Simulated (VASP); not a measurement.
OSZICAR of a VASP run on EuO (rock salt):

### OSZICAR
```
       N       E                     dE             d eps       ncg     rms          rms(c)
DAV:   1     0.101944113555E+03    0.10194E+03   -0.62540E+03   770   0.121E+03
DAV:   2    -0.469623294199E+01   -0.10664E+03   -0.10134E+03  1148   0.335E+02
DAV:   3    -0.149349570763E+02   -0.10239E+02   -0.10067E+02  1246   0.103E+02
DAV:   4    -0.151076869311E+02   -0.17273E+00   -0.17232E+00  1149   0.115E+01
DAV:   5    -0.151099119184E+02   -0.22250E-02   -0.22243E-02  1175   0.109E+00    0.147E+01
DAV:   6    -0.132924367998E+02    0.18175E+01   -0.13486E+01  1219   0.291E+01    0.150E+01
DAV:   7    -0.131796320069E+02    0.11280E+00   -0.63744E-01  1181   0.736E+00    0.895E+00
DAV:   8    -0.131882996034E+02   -0.86676E-02   -0.81554E-02  1180   0.390E+00    0.660E-01
DAV:   9    -0.131879512519E+02    0.34835E-03   -0.29046E-03  1006   0.547E-01    0.106E-01
DAV:  10    -0.131884120835E+02   -0.46083E-03   -0.61687E-04  1133   0.283E-01    0.986E-02
DAV:  11    -0.131884321515E+02   -0.20068E-04   -0.55040E-05  1195   0.915E-02    0.343E-02
DAV:  12    -0.131884364028E+02   -0.42512E-05   -0.69864E-06   862   0.239E-02    0.147E-03
DAV:  13    -0.131884365508E+02   -0.14799E-06   -0.20049E-07  1132   0.440E-03    0.975E-04
DAV:  14    -0.131884366101E+02   -0.59360E-07   -0.47930E-08   741   0.233E-03
   1 F= -.13188437E+02 E0= -.13188437E+02  d E =-.570521E-12
```

Problem. Which electronic solver shows in the log?

Solution. It is blocked Davidson (ALGO = Normal, or the opening steps of other solvers). The INCAR had ALGO = Normal.

Problem. Can the final energy be trusted as converged?

Solution. Self-consistency was reached. It stopped with EDIFF = 1E-7, NELM = 100 (PBE GGA, plane waves, VASP's PBE PAW potentials (set 64)). The 4f electrons are frozen in the core of the lanthanide potential, so 4f levels, which can set the real gap, and their magnetism are missing.

The compound is EuO in the rock salt structure. This cell is one point of a volume scan, at 1.06 of the reference volume.
